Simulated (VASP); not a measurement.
Here is a VASP 6.6.1 calculation.

Contents of INCAR:

```
  PREC = Accurate
  ENCUT = 520
  EDIFF = 1E-6
  ISMEAR = 0
  SIGMA = 0.01
  LREAL = False
  LASPH = True
  NELM = 100
  ALGO = Fast
  ISIF = 2
  LWAVE = False
  LCHARG = False
  LDIPOL = True
  IDIPOL = 3
  DIPOL = 0.5 0.5 0.500
  GGA = PE
  IVDW = 12
  NBANDS = 20
```

File KPOINTS:

```
regular mesh
0
Gamma
  12 12 1
```

POSCAR

```
PbSeS
1.0
    3.8846375291      0.0000000000      0.0000000000
   -1.9423187646      3.3641947847      0.0000000000
    0.0000000000      0.0000000000     32.0000000000
Pb S Se
1 1 1
Direct
    0.0000000000      0.0000000000      0.5017192683
    0.3333333333      0.6666666667      0.5495927619
    0.6666666667      0.3333333333      0.4486879698
```

Potentials or basis: VASP PAW PBE potentials, release 64 (Pb_d, S, Se).

Launch:

```sh
$ cat potpaw_PBE.64/Pb_d/POTCAR potpaw_PBE.64/S/POTCAR potpaw_PBE.64/Se/POTCAR > POTCAR
$ mpirun -np 1 vasp_std > vasp.out
```

Task: What does it give for the largest force?

Result: 0.006 eV/Å.

Task: Estimate the band gap on the k mesh.

Result: 0.19 eV, indirect (least direct gap 0.56 eV).

Forces on the atoms (eV/Å):
```
Pb   0.000  0.000 -0.006
S    0.000  0.000  0.003
Se   0.000  0.000  0.003
```

Caveat: spin-orbit coupling is left out, which as a rule narrows the gap of such compounds by several tenths of an eV.

Run time: the PBE+D3(BJ) single point behind this (3 atoms in its input) took 2.6 min of wall time on one MPI rank of Intel Xeon 6975P-C (Granite Rapids). The host was shared with other jobs, which can slow a run.
